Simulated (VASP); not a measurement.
A convergence study with VASP on Ni3Al (L1_2): one setting is varied, all else stays as given below, so the limit is that of these other settings.

```
AlNi3
1.0
    3.57000     0.00000     0.00000
    0.00000     3.57000     0.00000
    0.00000     0.00000     3.57000
Al Ni
1 3
Direct
  0.00000   0.00000   0.00000
  0.00000   0.50000   0.50000
  0.50000   0.00000   0.50000
  0.50000   0.50000   0.00000
```
Starting moments (μB, in the order of the record's atoms Al Ni Ni Ni): 0.0 0.5 0.5 0.5.

All values below come from PBE GGA, VASP's PBE PAW potentials (set 64) (plane waves; VASP). The tightest run used: 550 eV cut-off, 18×18×18 Γ-centred mesh, first-order Methfessel-Paxton smearing of 0.10 eV, potentials Al Ni.

Question: The settings run are 1×1×1 mesh; 2×2×2 mesh; 3×3×3 mesh; 4×4×4 mesh; 5×5×5 mesh; 6×6×6 mesh; 7×7×7 mesh; 8×8×8 mesh; 9×9×9 mesh; 10×10×10 mesh; 11×11×11 mesh; 12×12×12 mesh; 13×13×13 mesh; 14×14×14 mesh; 15×15×15 mesh; 16×16×16 mesh; 17×17×17 mesh; 18×18×18 mesh. From which on does the stress (every component) stay within 0.5 GPa of the tightest run?

Answer: From 5×5×5 mesh on: it is off by 0.22 there and by no more than 0.5 in any finer run, while 4×4×4 mesh is off by 0.64.
```json
[
 {"setting": "1×1×1 mesh", "E (eV/atom)": "-3.6373", "pressure (GPa)": "23.31", "moment (μB)": "-1.000", "irreducible k-points": "1", "difference judged (GPa)": "23.79"},
 {"setting": "2×2×2 mesh", "E (eV/atom)": "-5.5307", "pressure (GPa)": "-1.24", "moment (μB)": "1.254", "irreducible k-points": "4", "difference judged (GPa)": "0.77"},
 {"setting": "3×3×3 mesh", "E (eV/atom)": "-5.4480", "pressure (GPa)": "0.59", "moment (μB)": "0.402", "irreducible k-points": "4", "difference judged (GPa)": "1.07"},
 {"setting": "4×4×4 mesh", "E (eV/atom)": "-5.4885", "pressure (GPa)": "-1.12", "moment (μB)": "0.000", "irreducible k-points": "10", "difference judged (GPa)": "0.64"},
 {"setting": "5×5×5 mesh", "E (eV/atom)": "-5.4730", "pressure (GPa)": "-0.69", "moment (μB)": "0.663", "irreducible k-points": "10", "difference judged (GPa)": "0.22"},
 {"setting": "6×6×6 mesh", "E (eV/atom)": "-5.4750", "pressure (GPa)": "-0.46", "moment (μB)": "0.762", "irreducible k-points": "20", "difference judged (GPa)": "0.01"},
 {"setting": "7×7×7 mesh", "E (eV/atom)": "-5.4742", "pressure (GPa)": "-0.49", "moment (μB)": "0.787", "irreducible k-points": "20", "difference judged (GPa)": "0.02"},
 {"setting": "8×8×8 mesh", "E (eV/atom)": "-5.4733", "pressure (GPa)": "-0.45", "moment (μB)": "0.758", "irreducible k-points": "35", "difference judged (GPa)": "0.03"},
 {"setting": "9×9×9 mesh", "E (eV/atom)": "-5.4742", "pressure (GPa)": "-0.50", "moment (μB)": "0.725", "irreducible k-points": "35", "difference judged (GPa)": "0.03"},
 {"setting": "10×10×10 mesh", "E (eV/atom)": "-5.4739", "pressure (GPa)": "-0.49", "moment (μB)": "0.736", "irreducible k-points": "56", "difference judged (GPa)": "0.02"},
 {"setting": "11×11×11 mesh", "E (eV/atom)": "-5.4741", "pressure (GPa)": "-0.46", "moment (μB)": "0.766", "irreducible k-points": "56", "difference judged (GPa)": "0.02"},
 {"setting": "12×12×12 mesh", "E (eV/atom)": "-5.4743", "pressure (GPa)": "-0.52", "moment (μB)": "0.733", "irreducible k-points": "84", "difference judged (GPa)": "0.05"},
 {"setting": "13×13×13 mesh", "E (eV/atom)": "-5.4740", "pressure (GPa)": "-0.50", "moment (μB)": "0.745", "irreducible k-points": "84", "difference judged (GPa)": "0.03"},
 {"setting": "14×14×14 mesh", "E (eV/atom)": "-5.4742", "pressure (GPa)": "-0.48", "moment (μB)": "0.731", "irreducible k-points": "120", "difference judged (GPa)": "0.01"},
 {"setting": "15×15×15 mesh", "E (eV/atom)": "-5.4742", "pressure (GPa)": "-0.49", "moment (μB)": "0.744", "irreducible k-points": "120", "difference judged (GPa)": "0.01"},
 {"setting": "16×16×16 mesh", "E (eV/atom)": "-5.4741", "pressure (GPa)": "-0.50", "moment (μB)": "0.744", "irreducible k-points": "165", "difference judged (GPa)": "0.03"},
 {"setting": "17×17×17 mesh", "E (eV/atom)": "-5.4741", "pressure (GPa)": "-0.51", "moment (μB)": "0.737", "irreducible k-points": "165", "difference judged (GPa)": "0.04"},
 {"setting": "18×18×18 mesh", "E (eV/atom)": "-5.4741", "pressure (GPa)": "-0.47", "moment (μB)": "0.745", "irreducible k-points": "220", "difference judged (GPa)": "0.00"}
]
```

Left out are rungs that failed or repeat a setting and relaxations that didn't move; long series are thinned to 24 rows.

The compound is Ni3Al in the L1_2 structure. The cell was not relaxed at this level. All runs started ferromagnetic, and other spin orders were not tried. The 4×4×4 mesh lost its moment and the 1×1×1 mesh ended with a reversed one, so the stress difference at 4×4×4 includes the loss of magnetism as well as the k-point sampling itself. The reversed sign alone changes neither energy nor stress, as up and down are equivalent without spin–orbit coupling.
